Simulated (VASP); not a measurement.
# ZnPS3 (Pm-3m) in VASP: further runs

ZnPS3 is run at these levels: r2SCAN; tasks: single point, relaxation of cell and atoms.

Program: VASP 6.6.1. These are calculated values, not measurements. Logs are shortened: lines on timing, memory, paths and dates and some standing lists are left out, and cuts for length are marked.

## (1) The cell of the first run

It takes space group Pm-3m (No. 221, cubic). Conventional cell: a = 4.582 Å, b = 4.582 Å, c = 4.582 Å, α = 90.00°, β = 90.00°, γ = 90.00°. Zn (site symmetry m-3m) has 6 S at 2.29 Å within 3.0 Å. P (site symmetry m-3m) has 12 S at 3.24 Å and 8 Zn at 3.97 Å within 4.3 Å. Within 3.0 Å of S (site symmetry 4/mmm) lie 2 Zn at 2.29 Å.

## (2) Single point, r2SCAN

File POSCAR:

```
ZnPS3
1.0
    4.5815056410      0.0000000000      0.0000000000
    0.0000000000      4.5815056410      0.0000000000
    0.0000000000      0.0000000000      4.5815056410
Zn P S
1 1 3
Direct
    0.5000000000      0.5000000000      0.5000000000
    0.0000000000      0.0000000000      0.0000000000
    0.0000000000      0.5000000000      0.5000000000
    0.5000000000      0.0000000000      0.5000000000
    0.5000000000      0.5000000000      0.0000000000
```

File INCAR.step1:

```
ALGO = Normal ; EDIFF = 1E-4
ENCUT = 520 ; GGA = PE
ISMEAR = 0 ; LASPH = True
LCHARG = False ; LREAL = False
LWAVE = True ; NBANDS = 26
NELM = 100 ; PREC = Accurate
SIGMA = 0.1
```

File INCAR.step2:

```
ALGO = Normal ; EDIFF = 1E-6
ENCUT = 520 ; ISIF = 2
ISMEAR = 0 ; ISTART = 1
LASPH = True ; LCHARG = False
LMIXTAU = True ; LREAL = False
LWAVE = False ; METAGGA = R2SCAN
NBANDS = 26 ; NELM = 100
PREC = Accurate ; SIGMA = 0.1
```

File KPOINTS:

```
k-points
0
Gamma
  4 4 4
```

Potentials or basis: VASP PAW PBE potentials, release 64 (Zn, P, S).

Launch:

```
$ cat potpaw_PBE.64/Zn/POTCAR potpaw_PBE.64/P/POTCAR potpaw_PBE.64/S/POTCAR > POTCAR
$ cp INCAR.step1 INCAR
$ mpirun -np 1 vasp_std > vasp.out
$ cp INCAR.step2 INCAR
$ mpirun -np 1 vasp_std > vasp.out
```

OUTCAR:

```text
EDIFF = 1E-6
   ENCUT = 520
   ISIF = 2
   ISMEAR = 0
   ISTART = 1
   LASPH = True
   LREAL = False
   METAGGA = R2SCAN
   NELM = 100
   PREC = Accurate

 ion  position               nearest neighbor table
   1  0.500  0.500  0.500-   3 2.29   4 2.29   5 2.29   5 2.29   4 2.29   3 2.29
   2  0.000  0.000  0.000-
   3  0.000  0.500  0.500-   1 2.29   1 2.29
   4  0.500  0.000  0.500-   1 2.29   1 2.29
   5  0.500  0.500  0.000-   1 2.29   1 2.29

  LATTYP: Found a simple cubic cell.
 ALAT       =     4.5815056410

  Lattice vectors:

 A1 = (   4.5815056410,   0.0000000000,   0.0000000000)
 A2 = (   0.0000000000,   4.5815056410,   0.0000000000)
 A3 = (   0.0000000000,   0.0000000000,   4.5815056410)

Analysis of symmetry for initial positions (statically):
=====================================================================
 Subroutine PRICEL returns:
 Original cell was already a primitive cell.

 Routine SETGRP: Setting up the symmetry group for a
 simple cubic supercell.

 Subroutine GETGRP returns: Found 48 space group operations
 (whereof 48 operations were pure point group operations)
 out of a pool of 48 trial point group operations.

The static configuration has the point symmetry O_h .

Analysis of symmetry for dynamics (positions and initial velocities):
=====================================================================
 Subroutine PRICEL returns:
 Original cell was already a primitive cell.

 Routine SETGRP: Setting up the symmetry group for a
 simple cubic supercell.

 Subroutine GETGRP returns: Found 48 space group operations
 (whereof 48 operations were pure point group operations)
 out of a pool of 48 trial point group operations.

The dynamic configuration has the point symmetry O_h .

 Subroutine INISYM returns: Found 48 space group operations
 (whereof 48 operations are pure point group operations),
 and found     1 'primitive' translations

----------------------------------------------------------------------------------------

                                     Primitive cell

  volume of cell :      96.1667

  direct lattice vectors                    reciprocal lattice vectors
     4.581505641  0.000000000  0.000000000     0.218268857  0.000000000  0.000000000
     0.000000000  4.581505641  0.000000000     0.000000000  0.218268857  0.000000000
     0.000000000  0.000000000  4.581505641     0.000000000  0.000000000  0.218268857

  length of vectors
     4.581505641  4.581505641  4.581505641     0.218268857  0.218268857  0.218268857

  position of ions in fractional coordinates (direct lattice)
     0.500000000  0.500000000  0.500000000
     0.000000000  0.000000000  0.000000000
     0.000000000  0.500000000  0.500000000
     0.500000000  0.000000000  0.500000000
     0.500000000  0.500000000  0.000000000

  ion indices of the primitive-cell ions
   primitive index   ion index
                 1           1
                 2           2
                 3           3
                 4           4
                 5           5

----------------------------------------------------------------------------------------

 KPOINTS: k-points

Automatic generation of k-mesh.
 Grid dimensions read from file:
 generate k-points for:    4    4    4

 Generating k-lattice:

  Cartesian coordinates                     Fractional coordinates (reciprocal lattice)
     0.054567214  0.000000000  0.000000000     0.250000000  0.000000000  0.000000000
     0.000000000  0.054567214  0.000000000     0.000000000  0.250000000  0.000000000
     0.000000000  0.000000000  0.054567214     0.000000000  0.000000000  0.250000000

  Length of vectors
     0.054567214  0.054567214  0.054567214

  Shift w.r.t. Gamma in fractional coordinates (k-lattice)
     0.000000000  0.000000000  0.000000000

 Subroutine IBZKPT returns following result:
 ===========================================

 Found     10 irreducible k-points:

 Following reciprocal coordinates:
            Coordinates               Weight
  0.000000  0.000000  0.000000      1.000000
  0.250000  0.000000  0.000000      6.000000
  0.500000  0.000000  0.000000      3.000000
  0.250000  0.250000  0.000000     12.000000
  0.500000  0.250000  0.000000     12.000000
  0.500000  0.500000  0.000000      3.000000
  0.250000  0.250000  0.250000      8.000000
  0.500000  0.250000  0.250000     12.000000
  0.500000  0.500000  0.250000      6.000000
  0.500000  0.500000  0.500000      1.000000
   k-points           NKPTS =     10   k-points in BZ     NKDIM =     10   number of bands    NBANDS=     26
   number of dos      NEDOS =    301   number of ions     NIONS =      5
   total plane-waves  NPLWV =  46656
   dimension x,y,z NGX =    36 NGY =   36 NGZ =   36
   dimension x,y,z NGXF=    72 NGYF=   72 NGZF=   72
   ions per type =               1   1   3
   NGX,Y,Z   is equivalent  to a cutoff of  13.06, 13.06, 13.06 a.u.
   NGXF,Y,Z  is equivalent  to a cutoff of  26.13, 26.13, 26.13 a.u.
 SYSTEM =  unknown system
   PREC   = accura    normal or accurate (medium, high low for compatibility)
   ISTART =      1    job   : 0-new  1-cont  2-samecut
   ICHARG =      0    charge: 1-file 2-atom 10-const
   ISPIN  =      1    spin polarized calculation?
   LNONCOLLINEAR =      F non collinear calculations
   LSORBIT =      F    spin-orbit coupling
   LASPH  =      T    aspherical Exc in radial PAW
   ENCUT  =  520.0 eV  38.22 Ry    6.18 a.u.   8.52  8.52  8.52*2*pi/ulx,y,z
   NELM   =    100;   NELMIN=  2; NELMDL=  0     # of ELM steps
   EDIFF  = 0.1E-05   stopping-criterion for ELM
   LREAL  =      F    real-space projection
   EDIFFG = 0.1E-04   stopping-criterion for IOM
   NSW    =      0    number of steps for IOM
   IBRION =     -1    ionic relax: 0-MD 1-quasi-New 2-CG
   NFREE  =      0    steps in history (QN), initial steepest desc. (CG)
   ISIF   =      2    stress and relaxation
   ISYM   =      2    0-nonsym 1-usesym 2-fastsym
   POTIM  = 0.5000    time-step for ionic-motion
   TEBEG  =    0.0;   TEEND  =   0.0 temperature during run
   PSTRESS=    0.0 pullay stress
   NELECT =      35.0000    total number of electrons
   NUPDOWN=      -1.0000    fix difference up-down
   EMIN   =  10.00;   EMAX   =-10.00  energy-range for DOS
   EFERMI =   0.00;   METHOD = LEGACY
   ISMEAR =     0;   SIGMA  =   0.10  broadening in eV -4-tet -1-fermi 0-gaus
   EFERMI_NEDOS =   21; number of points for ismear=-14 and -15
   IALGO  =     38    algorithm
   IMIX   =      4    mixing-type and parameters
     AMIX     =   0.40;   BMIX     =  1.00
     AMIX_MAG =   1.60;   BMIX_MAG =  1.00
  volume/ion in A,a.u.               =      19.23       129.79
  Fermi-wavevector in a.u.,A,eV,Ry     =   1.168842  2.208792 18.588178  1.366193
  Thomas-Fermi vector in A             =   2.305323
   LORBIT       =      0    0 simple, 1 ext, 2 COOP (PROOUT), +10 PAW based schemes
   METAGGA = R2SCAN    functional components
   LHFCALC =     F    Hartree Fock is set to
   AEXX    =    0.0000 exact exchange contribution
   IVDW    =     0    specifies the selected vdW correction
   LEPSILON=     F    determine dielectric tensor
   LRPA    =     F    only Hartree local field effects (RPA)
 non-spin polarized calculation
 Gauss-broadening in eV      SIGMA  =   0.10
  energy-cutoff  :      520.00
  volume of cell :       96.17
 maximum number of plane-waves:      2624
 NGX is ok and might be reduce to    36
   NGX = 17   NGY = 17   NGZ = 17

 number of electron      34.9999991 magnetization

 Free energy of the ion-electron system (eV)
  ---------------------------------------------------
  ext. energy  EPLUGINS =         0.00000000
  ---------------------------------------------------
  free energy    TOTEN  =       -37.39023744 eV

  energy without entropy =      -37.37852161  energy(sigma->0) =      -37.38437952

 E-fermi :   3.7256     XC(G=0): -10.6182

 val. band max:        3.6169050766   @ k =   0.2500   0.2500   0.2500
 cond. band min:       3.8080400554   @ k =   0.5000   0.2500   0.2500
 fundamental gap:      0.1911349787
 Fermi energy:         3.7256301745

 k-point     1 :       0.0000    0.0000    0.0000
  band No.  band energies     occupation
      1     -11.0412      2.00000
      2      -8.4082      2.00000
      3      -8.4082      2.00000
      4      -5.5496      2.00000
      5      -3.2047      2.00000
      6      -3.2047      2.00000
[... 18 lines left out ...]
     25      10.6082      0.00000
     26      10.6082      0.00000

 k-point     2 :       0.2500    0.0000    0.0000
  band No.  band energies     occupation
      1     -10.7410      2.00000
      2      -8.7143      2.00000
      3      -8.3863      2.00000
      4      -5.7257      2.00000
      5      -3.4696      2.00000
      6      -3.2575      2.00000
[... 18 lines left out ...]
     25      11.2159      0.00000
     26      12.0836      0.00000

 k-point     3 :       0.5000    0.0000    0.0000
  band No.  band energies     occupation
      1     -10.2243      2.00000
      2      -9.2927      2.00000
      3      -8.3642      2.00000
      4      -5.7545      2.00000
      5      -3.9909      2.00000
      6      -3.3034      2.00000
[... 18 lines left out ...]
     25      12.2933      0.00000
     26      12.9127      0.00000

 k-point     4 :       0.2500    0.2500    0.0000
  band No.  band energies     occupation
      1     -10.4479      2.00000
      2      -8.7270      2.00000
      3      -8.5521      2.00000
      4      -5.9065      2.00000
      5      -3.5786      2.00000
      6      -3.2981      2.00000
[... 18 lines left out ...]
     25      12.3980      0.00000
     26      12.4195      0.00000
[... 90 lines left out ...]
      1      -9.6722      2.00000
      2      -9.0652      2.00000
      3      -8.6421      2.00000
      4      -6.0382      2.00000
      5      -3.9863      2.00000
      6      -3.5315      2.00000
[... 18 lines left out ...]
     25      12.9891      0.00000
     26      13.1361      0.00000

 k-point     9 :       0.5000    0.5000    0.2500
  band No.  band energies     occupation
      1      -9.1709      2.00000
      2      -8.9572      2.00000
      3      -8.9572      2.00000
      4      -6.1077      2.00000
      5      -4.0360      2.00000
      6      -3.9608      2.00000
[... 18 lines left out ...]
     25      12.6951      0.00000
     26      13.8147      0.00000

 k-point    10 :       0.5000    0.5000    0.5000
  band No.  band energies     occupation
      1      -8.8979      2.00000
      2      -8.8979      2.00000
      3      -8.8979      2.00000
      4      -5.9397      2.00000
      5      -4.2116      2.00000
      6      -3.9590      2.00000
[... 18 lines left out ...]
     25      12.9566      0.00000
     26      12.9611      0.00000

------------------------ aborting loop because EDIFF is reached ----------------------------------------

  FORCE on cell =-STRESS in cart. coord.  units (eV):
  Direction    XX          YY          ZZ          XY          YZ          ZX
  --------------------------------------------------------------------------------------
  -------------------------------------------------------------------------------------
  Total       -0.0300831     -0.0300831     -0.0300831      0.0000000      0.0000000     -0.0000000
  in kB       -0.5011975     -0.5011975     -0.5011975      0.0000000      0.0000000     -0.0000000
  external PRESSURE =      -0.5011975 kB  Pullay stress =       0.0000000 kB

 VOLUME and BASIS-vectors are now :
 -----------------------------------------------------------------------------
  energy-cutoff  :      520.00
  volume of cell :       96.17
      direct lattice vectors                 reciprocal lattice vectors
     4.581505641  0.000000000  0.000000000     0.218268857  0.000000000  0.000000000
     0.000000000  4.581505641  0.000000000     0.000000000  0.218268857  0.000000000
     0.000000000  0.000000000  4.581505641     0.000000000  0.000000000  0.218268857

 POSITION                                       TOTAL-FORCE (eV/Angst)
 -----------------------------------------------------------------------------------
      2.29075      2.29075      2.29075         0.000000      0.000000      0.000000
      0.00000      0.00000      0.00000         0.000000      0.000000      0.000000
      0.00000      2.29075      2.29075         0.000000      0.000000      0.000000
      2.29075      0.00000      2.29075         0.000000      0.000000      0.000000
      2.29075      2.29075      0.00000         0.000000      0.000000      0.000000
 -----------------------------------------------------------------------------------
    total drift:                                0.000000      0.000000      0.000000

  FREE ENERGIE OF THE ION-ELECTRON SYSTEM (eV)
  ---------------------------------------------------
  free  energy   TOTEN  =       -37.3902374378 eV

  energy  without entropy=      -37.3785216106  energy(sigma->0) =      -37.38437952
```

Run time: 50 s. Hardware: 1 thread of Intel Xeon 6975P-C (Granite Rapids), shared host; peak memory 0.21 GiB.

What came out:

| Property | Result |
| --- | --- |
| Free energy | -37.3902 eV |
| Pressure | -0.1 GPa |

Levels at points of the mesh, in eV from the Fermi level:
```tsv
k point	band 15	band 16	band 17	band 18	band 19	band 20	band 21	band 22
(0.00, 0.00, 0.00)	-1.27	-0.81	-0.81	-0.81	2.03	2.03	2.03	2.15
(0.50, 0.00, 0.00)	-1.52	-1.35	-0.52	-0.45	-0.45	1.05	1.05	6.39
(0.50, 0.50, 0.00)	-1.54	-1.54	-0.71	0.73	0.87	1.44	1.44	7.60
(0.50, 0.50, 0.50)	0.80	0.80	0.92	0.92	1.94	1.94	1.94	6.68
```

Caveat: the PAW data sets were made with another functional, which shifts forces and pressure a little.

## (3) Single point, r2SCAN

This run uses another cell than the first one, of 22.03 Å³/atom, 1.145 times its volume.

POSCAR: that of step 2 with these lines changed.

```diff
@@ -2,5 +2,5 @@
 1.0
-    4.5815056410      0.0000000000      0.0000000000
-    0.0000000000      4.5815056410      0.0000000000
-    0.0000000000      0.0000000000      4.5815056410
+    4.7935626367      0.0000000000      0.0000000000
+    0.0000000000      4.7935626367      0.0000000000
+    0.0000000000      0.0000000000      4.7935626367
 Zn P S
```

File INCAR.step1:

```
SYSTEM = ZnPS3
ALGO = Normal
EDIFF = 1E-4
ENCUT = 520
GGA = PE
ISMEAR = 0
LASPH = .TRUE.
LCHARG = .FALSE.
LREAL = .FALSE.
LWAVE = .TRUE.
NBANDS = 26
NELM = 100
PREC = Accurate
SIGMA = 0.1
```

File INCAR.step2:

```
SYSTEM = ZnPS3
ALGO = Normal
EDIFF = 1E-6
ENCUT = 520
ISIF = 2
ISMEAR = 0
ISTART = 1
LASPH = .TRUE.
LCHARG = .TRUE.
LELF = .TRUE.
LMIXTAU = .TRUE.
LREAL = .FALSE.
LVHAR = .TRUE.
LWAVE = .FALSE.
METAGGA = R2SCAN
NBANDS = 26
NELM = 100
PREC = Accurate
SIGMA = 0.1
```

File KPOINTS:

```
k-points
0
G
  4 4 4
  0 0 0
```

Potentials or basis: VASP PAW PBE potentials, release 64 (Zn, P, S).

Launch:

```
$ cat potpaw_PBE.64/Zn/POTCAR potpaw_PBE.64/P/POTCAR potpaw_PBE.64/S/POTCAR > POTCAR
$ cp INCAR.step1 INCAR
$ mpirun -np 1 vasp_std > vasp.out
$ cp INCAR.step2 INCAR
$ mpirun -np 1 vasp_std > vasp.out
```

Wall time 44 s (1 thread of Intel Xeon 6975P-C (Granite Rapids), shared host); peak memory 0.22 GiB.

Results (log left out):

* Free energy: -37.0412 eV
* Pressure: -7.1 GPa

Levels at points of the mesh, in eV from the Fermi level:
```tsv
k point	band 14	band 15	band 16	band 17	band 18	band 19	band 20	band 21	band 22	band 23
(0.00, 0.00, 0.00)	-1.09	-1.09	-0.65	-0.65	-0.65	1.61	1.61	1.61	1.75	6.50
(0.50, 0.00, 0.00)	-2.04	-1.29	-1.17	-0.52	-0.37	-0.37	0.85	0.85	5.53	7.83
(0.50, 0.50, 0.00)	-2.27	-1.24	-1.24	-0.53	0.56	0.59	1.16	1.16	7.37	7.37
(0.50, 0.50, 0.50)	0.59	0.59	0.63	0.63	0.63	1.52	1.52	1.52	6.43	6.43
```

Caveat: the PAW data sets were made with another functional, which shifts forces and pressure a little.

(Part 1 of 2 ends here.)
